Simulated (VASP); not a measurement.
All values below come from LDA (Ceperley-Alder, Perdew-Zunger), VASP's LDA PAW potentials (set 64) (plane waves; VASP 6.6.1).

VASP ran on this input.

### KPOINTS
```
Automatic mesh
0
Gamma
6 6 6
0 0 0
```

File POSCAR:
```
Mg2Si
1.0
  0.0000000000   3.1251673371   3.1251673371
  3.1251673371   0.0000000000   3.1251673371
  3.1251673371   3.1251673371   0.0000000000
Mg Si
2 1
direct
  0.2500000000   0.2500000000   0.2500000000
  0.7500000000   0.7500000000   0.7500000000
  1.0000000000   0.0000000000   1.0000000000
```

**INCAR**
```
# general
SYSTEM = Mg2Si
PREC   = Accurate
ENCUT  = 500
LREAL  = .FALSE.
LASPH  = .TRUE.

# electronic loop
EDIFF  = 1E-6
NELM   = 100
ALGO   = Normal

# smearing
ISMEAR = 0
SIGMA  = 0.05

# ions
IBRION = 2
NSW    = 40
ISIF   = 3
EDIFFG = -0.02

# output
LWAVE  = .FALSE.
LCHARG = .FALSE.
```

POTCAR, in this order: Mg Si (LDA.64 set). Program: vasp_std.

Task: Predict the energy per atom (σ→0), band gap (on the k-mesh).

Result: 
```json
{
  "energy per atom (σ→0)": "-3.370 eV/atom",
  "band gap (on the k-mesh)": "0.10 eV"
}
```

OSZICAR:
```
...
DAV:   5    -0.107380165742E+02   -0.10726E-05   -0.10726E-05   296   0.198E-02    0.369E+00
DAV:   6    -0.101977889650E+02    0.54023E+00   -0.13366E+00   280   0.483E+00    0.203E+00
DAV:   7    -0.101149589899E+02    0.82830E-01   -0.40619E-01   336   0.281E+00    0.969E-01
DAV:   8    -0.101102554635E+02    0.47035E-02   -0.11423E-02   288   0.759E-01    0.191E-01
DAV:   9    -0.101101496824E+02    0.10578E-03   -0.46603E-04   320   0.121E-01    0.115E-01
DAV:  10    -0.101101574933E+02   -0.78109E-05   -0.56720E-05   368   0.431E-02    0.640E-02
DAV:  11    -0.101101565594E+02    0.93390E-06   -0.20898E-06   312   0.965E-03
   1 F= -.10110157E+02 E0= -.10110005E+02  d E =-.101102E+02
```

The compound is Mg2Si in the antifluorite structure. It was relaxed first.
